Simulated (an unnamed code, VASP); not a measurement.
# InGaAsP in two plane-wave programs

Wanted: the spread between two codes on one cell, functional and k mesh. Of the first pair: The structure shown is the start of the unnamed-code relaxation below; VASP solves that cell, so the two are compared at the walk's first step.

Calculated with the unnamed code; plane waves, with VASP 6.6.1 beside it; PBE.

### 1. Set-up

The cell holds 16 atoms: 4 Ga, 4 As, 4 In and 4 P. Cell: a = 4.071 Å, b = 4.071 Å, c = 23.029 Å, α = 90.0°, β = 90.0°, γ = 90.0°. It derives from GaAs and InP. As first built, before any earlier steps moved the atoms or strained the cell (in the runner's words): kind superlattice; a GaAs; b InP; planes_each 8; in_plane_lattice_ang 5.7574. The structure's axis is c.

### 2. The unnamed code: relaxation, PBE

The unnamed code runs on its default PAW (the set named soft_2) files.

The two programs are compared at the cell with which this relaxation starts, whose forces are those of its first step.

Input file input.yaml:

```yaml
crystal:
  lattice:
    - [4.0710612267, 0.0, 0.0]
    - [0.0, 4.0710612267, 0.0]
    - [0.0, 0.0, 23.0294]
  atoms:
    - { symbol: Ga, position: [0.0, 0.0, 0.0] }
    - { symbol: As, position: [0.5, 0.0, 0.0601370965] }
    - { symbol: Ga, position: [0.5, 0.5, 0.120274193] }
    - { symbol: As, position: [0.0, 0.5, 0.1804112895] }
    - { symbol: Ga, position: [0.0, 0.0, 0.240548386] }
    - { symbol: As, position: [0.5, 0.0, 0.3006854825] }
    - { symbol: Ga, position: [0.5, 0.5, 0.360822579] }
    - { symbol: As, position: [0.0, 0.5, 0.4209596755] }
    - { symbol: In, position: [0.0, 0.0, 0.481096772] }
    - { symbol: P, position: [0.5, 0.0, 0.5459596755] }
    - { symbol: In, position: [0.5, 0.5, 0.610822579] }
    - { symbol: P, position: [0.0, 0.5, 0.6756854825] }
    - { symbol: In, position: [0.0, 0.0, 0.740548386] }
    - { symbol: P, position: [0.5, 0.0, 0.8054112895] }
    - { symbol: In, position: [0.5, 0.5, 0.870274193] }
    - { symbol: P, position: [0.0, 0.5, 0.9351370965] }
kpoints:
  mp_grid: { grid: [6, 6, 1] }
scf:
  occupations: { method: fermi_dirac, width: 0.02 }
  n_extra_bands: 16
hamiltonian:
  xc: pbe
  pseudopotentials: { kind: paw }
output:
  forces: true
relax:
  f_tol: 0.03
  max_steps: 40
  cell: { fix: [a, b, angles] }
```

Started as:

```bash
> dft run input.yaml --threads 8 --pin off --max-ram 12288MiB --backend cpu --events-out ev --progress --plain --runs-dir out
```

Numbers of over 12 decimals in the logs are rounded to 6 here.

The program printed:

```text
scf.n_extra_bands = 16 over 92 filled bands (N_el = 184.0): the run solves 108 bands
Engine: dft, x86_64-unknown-linux-gnu
Pseudopotentials: kind: paw
Pseudopotential: Ga, paw, valence charge 13, recommended cutoff 420 eV (normal), Ga.paw
Pseudopotential: As, paw, valence charge 15, recommended cutoff 420 eV (normal), As.paw
Pseudopotential: In, paw, valence charge 13, recommended cutoff 420 eV (normal), In.paw
Pseudopotential: P, paw, valence charge 5, recommended cutoff 420 eV (normal), P.paw
Functional definition: PBE
  parameter kappa = 0.804
  parameter beta = 0.066725
  exchange = pbe_x(kappa = kappa, mu = beta*pi^2/3)
  correlation = pbe_c(beta = beta)
Crystal: 16 atoms, lattice volume = 381.679 Å³
Basis set: ecut = 420 eV, 7493 PW (Γ), exchange–correlation on 60×60×320 points (8 copies of the dense FFT grid, shifted against one another)
Bands: 108, of which v1, the nominal top of the filled ones, is band 92 counted from 1 (91 counted from 0)
Symmetry: 4 space group operations
Space group: Pmm2 (ITA 25), of the structure as read, at distance tolerance 7.3e-5 Å
k-points: 16 of 36
Non-local potential: Ga, projectors of the file, l = 0: 2, l = 1: 2, l = 2: 3, l = 3: 1
Non-local potential: As, projectors of the file, l = 0: 2, l = 1: 2, l = 2: 3, l = 3: 1
Non-local potential: In, projectors of the file, l = 0: 2, l = 1: 2, l = 2: 2, l = 3: 2
Non-local potential: P, projectors of the file, l = 0: 2, l = 1: 2, l = 2: 2
PAW form: soft (Blöchl's): semilocal exchange-correlation on the pseudo side does not see the compensation charge
PAW one-centre angular grid: Ga, 590 points (default); XC on 64 Gauss nodes
PAW one-centre angular grid: As, 590 points (default); XC on 64 Gauss nodes
PAW one-centre angular grid: In, 590 points (default); XC on 64 Gauss nodes
PAW one-centre angular grid: P, 110 points (default); XC on 64 Gauss nodes
Initial density: superposition of atomic densities (neutral atoms: chi_scale 0, normalization atom), corrected by the library's trained network
Initial wavefunctions: pseudopotential atomic-orbital guess
Functional: x = pbe(κ = 0.804, μ = 0.219515), c = pbe(β = 0.066725)
SCF iter   1: F=—  HF=-59974.802567 eV  |F-HF|=—  |Δ(HF+E_count)|=         —  Δρ=1.65e-3  dr2=2.32e-2  ethr=1.77e-3  ⟨swp⟩=7.5  Hψ=7168  notcnv=0  defer=4
preconditioner: auto → Resta (q_TF=auto, 2.416 Å⁻¹)  ε∞=3.8  [insulator: Δε(μ)=0.541 eV  Ē_g=13.575 eV  σ=0.020 eV  W_gap=1.00  n_scr=96 (ndim 8)  ℏωp=22.8 eV  f_vac=0.050  D(μ)=0.00/eV (n_scr^D=0)  ε∞_Penn≈3.8]
SCF iter   2: F=—  HF=-59974.788649 eV  |F-HF|=—  |Δ(HF+E_count)|=   1.39e-2  Δρ=9.12e-4  dr2=5.33e-3  ethr=1.26e-5  ⟨swp⟩=2.9  Hψ=3393  notcnv=0  defer=143
SCF iter   3: F=—  HF=-59974.788350 eV  |F-HF|=—  |Δ(HF+E_count)|=   3.00e-4  Δρ=4.69e-4  dr2=8.80e-4  ethr=2.90e-6  ⟨swp⟩=2.0  Hψ=2823  notcnv=0  defer=143
SCF iter   4: F=—  HF=-59974.788049 eV  |F-HF|=—  |Δ(HF+E_count)|=   3.01e-4  Δρ=1.71e-4  dr2=1.92e-4  ethr=4.78e-7  ⟨swp⟩=2.0  Hψ=2727  notcnv=0  defer=143
SCF iter   5: F=—  HF=-59974.788188 eV  |F-HF|=—  |Δ(HF+E_count)|=   1.39e-4  Δρ=6.18e-5  dr2=4.76e-5  ethr=1.04e-7  ⟨swp⟩=2.1  Hψ=2087  notcnv=0  defer=143
SCF iter   6: F=—  HF=-59974.788346 eV  |F-HF|=—  |Δ(HF+E_count)|=   1.59e-4  Δρ=2.89e-5  dr2=1.82e-5  ethr=2.59e-8  ⟨swp⟩=2.2  Hψ=2101  notcnv=0  defer=143
SCF iter   7: F=—  HF=-59974.788349 eV  |F-HF|=—  |Δ(HF+E_count)|=   2.84e-6  Δρ=9.46e-6  dr2=5.78e-7  ethr=9.90e-9  ⟨swp⟩=2.2  Hψ=2344  notcnv=0  defer=143
SCF iter   8: F=—  HF=-59974.788350 eV  |F-HF|=—  |Δ(HF+E_count)|=   7.47e-7  Δρ=3.79e-6  dr2=2.28e-7  ethr=5.43e-11  ⟨swp⟩=5.0  Hψ=6487  notcnv=0
SCF iter   9: F=-59974.788350 eV  HF=-59974.788350 eV  |F-HF|=2.40e-10  |Δ(HF+E_count)|=   6.01e-8  Δρ=1.31e-6  dr2=1.95e-8  ethr=5.43e-11  ⟨swp⟩=4.1  Hψ=6187  notcnv=0
SCF 1 converged in 9 iterations: F = -59974.788350 eV  dr2 = 1.95e-8
  greatest PAW one-centre occupation: 0.999 electrons in one spin orbital (limit 2), on the As atom at site 7 (counted from 0), in its partial waves of l = 2
relax step   1: F+E_penalty+E_count = -59974.78834973 eV  Δ(F+E_penalty+E_count) = +0.000e0 eV  max|allowed force component| = 1.631e0 eV/Å  Δτ_max = 0.0000 Å  P = +3.679 GPa  Ω = 381.679 Å³  fix = [a, b, alpha, beta, gamma]  reactions: a +3.353, b +4.106 GPa  (9 SCF iters, dr2 threshold 1.00e-7 eV, accepted)
[...]
relax step   3: F+E_penalty+E_count = -59975.25898443 eV  Δ(F+E_penalty+E_count) = -4.724e-2 eV  max|allowed force component| = 7.348e-2 eV/Å  Δτ_max = 0.0706 Å  P = +0.984 GPa  Ω = 394.405 Å³  energy of the carried Pulay correction = -2.898e-3 eV  fix = [a, b, alpha, beta, gamma]  reactions: a +1.619, b +1.409 GPa  (7 SCF iters, dr2 threshold 1.60e-6 eV, accepted)
[...]
relax step   4: F+E_penalty+E_count = -59975.25973839 eV  Δ(F+E_penalty+E_count) = -7.540e-4 eV  max|allowed force component| = 1.130e-2 eV/Å  Δτ_max = 0.0073 Å  P = +1.031 GPa  Ω = 394.120 Å³  energy of the carried Pulay correction = -2.834e-3 eV  fix = [a, b, alpha, beta, gamma]  reactions: a +1.632, b +1.461 GPa  (5 SCF iters, dr2 threshold 3.37e-7 eV, accepted)
[...]
relax step   5: F+E_penalty+E_count = -59975.26271113 eV  Δ(F+E_penalty+E_count) = -2.973e-3 eV  max|allowed force component| = 1.139e-2 eV/Å  Δτ_max = 0.0000 Å  P = +1.032 GPa  Ω = 394.120 Å³  fix = [a, b, alpha, beta, gamma]  reactions: a +1.631, b +1.460 GPa  stress off target by 3.71e-3 GPa on what of the cell is left free  SCF on the basis re-selected at this cell (its energy is not comparable with the rows above)  (8 SCF iters)
basis re-selected at this cell: Δ(F+E_penalty+E_count) = -2.973e-3 eV, ΔP = +0.001 GPa vs the last step (what re-selecting the basis moved, of the pressure what is left beyond the Pulay correction that the steps carried, after the strain that the cell walked since its last selection, with what the two solves' SCF thresholds leave and, on support functions, any second-order correction that the steps lacked; it is no m [...]
SCF converged after 8 iterations
Free energy (F): -59975.262711 eV
Harris-Foulkes:  -59975.262711 eV  (|F-HF|=5.82e-11)
Internal energy: -59975.262613 eV  (E = F + TS)
E sigma→0 (E₀):  -59975.262662 eV
Entropy (-TS):   -0.000098 eV (-0.006 meV/atom)
Fermi energy:    7.433733 eV
--- Per-component energies (eV) ---
  E_band       = -1539.665444
  E_kinetic    = 2125.606895
  E_local      = -33680.890362  (includes V_loc(G=0)·N_el)
  E_nonlocal   = 622.813466
  E_hartree    = 16273.650087
  E_xc         = -1697.024454
  E_vxc        = -1185.068288  (∫ρ·V_xc dr)
  E_paw        = -34198.807100  (= ΣΔE_a)
  E_vpaw       = -1969.427035  (= ΣTr[D̂ρ^β])
  E_aug_tail   = -0.000326  (compensation charges beyond the density's cutoff)
  E_ewald      = -9420.610819
  E_smearing   = -0.000098  (= −TS)
  E_closure    = -0.000000  (closes the sum)
  Σ components = -59975.262711   (vs F -59975.262711, Δ=0.00e0)
--- Forces (eV/Å), atoms counted from 1 ---
  atom   1  Ga     0.00000000     0.00000000    -0.00731311
  atom   2  As     0.00000000     0.00000000     0.00373138
  atom   3  Ga     0.00000000     0.00000000    -0.00124677
  atom   4  As     0.00000000     0.00000000     0.00118400
  atom   5  Ga     0.00000000     0.00000000    -0.00077457
  atom   6  As     0.00000000     0.00000000     0.00102424
  atom   7  Ga     0.00000000     0.00000000    -0.00901193
  atom   8  As     0.00000000     0.00000000     0.00451619
  atom   9  In     0.00000000     0.00000000    -0.00082359
  atom  10  P      0.00000000     0.00000000     0.00562377
  atom  11  In     0.00000000     0.00000000    -0.00299115
  atom  12  P      0.00000000     0.00000000     0.00243961
  atom  13  In     0.00000000     0.00000000     0.00076637
  atom  14  P      0.00000000     0.00000000     0.00066175
  atom  15  In     0.00000000     0.00000000    -0.00917907
  atom  16  P      0.00000000     0.00000000     0.01139411
  max |Σ_I F_I| component: 1.24e-6 eV/Å
--- Stress (GPa, compression-positive) ---
        1.631314       0.000000       0.000000
        0.000000       1.460238       0.000000
        0.000000       0.000000       0.003707
  P = ⅓ Tr σ = 1.0318 GPa (10.318 kbar)
--- Relaxed structure (4 steps of the walk, 4 accepted, 1 SCFs on fresh bases) ---
  F+E_penalty+E_count = -59975.26271113 eV   max|allowed force component| = 1.139e-2 eV/Å   (the final SCF, on the basis selected at the relaxed cell)
  cell:  # Å, volume = 394.1199 Å³
    - [4.0710612267, 0.0, 0.0]
    - [0.0, 4.0710612267, 0.0]
    - [0.0, 0.0, 23.780068]
  atoms:
    - { symbol: Ga, position: [0.0, 0.0, -0.00470572] }
    - { symbol: As, position: [0.5, 0.0, 0.055443] }
    - { symbol: Ga, position: [0.5, 0.5, 0.115531] }
    - { symbol: As, position: [0.0, 0.5, 0.175726] }
    - { symbol: Ga, position: [0.0, 0.0, 0.235939] }
    - { symbol: As, position: [0.5, 0.0, 0.296120] }
    - { symbol: Ga, position: [0.5, 0.5, 0.356447] }
    - { symbol: As, position: [0.0, 0.5, 0.415964] }
    - { symbol: In, position: [0.0, 0.0, 0.485879] }
    - { symbol: P, position: [0.5, 0.0, 0.550647] }
    - { symbol: In, position: [0.5, 0.5, 0.615558] }
    - { symbol: P, position: [0.0, 0.5, 0.680344] }
    - { symbol: In, position: [0.0, 0.0, 0.745160] }
    - { symbol: P, position: [0.5, 0.0, 0.809961] }
    - { symbol: In, position: [0.5, 0.5, 0.874723] }
    - { symbol: P, position: [0.0, 0.5, 0.940039] }
```

The job ended after 62 s (8 threads of Intel Xeon at 2.70GHz, shared host; peak memory 2 GiB).

Reading the cycles: dr2 is the Hartree energy of the density residual (eV), the measure of convergence; HF is the Harris–Foulkes estimate of the energy, which meets the free energy F at convergence.

(Part 1 of 2 ends here.)

[Lines on the potential files, build, host, timing and source positions are cut from VASP's logs without a mark.]

[Logs are printed without paths, hosts, clocks, repeated set-up lines and the standing remarks that a program may print on its own settings, such as how far it seeks lower states.]

[Hosts, paths, dates, database ids (printed as entryN), source tags and the programs' standing remarks are cut or masked in the printed files.]

[VASP runs that did not converge can be left out without a line of their own.]
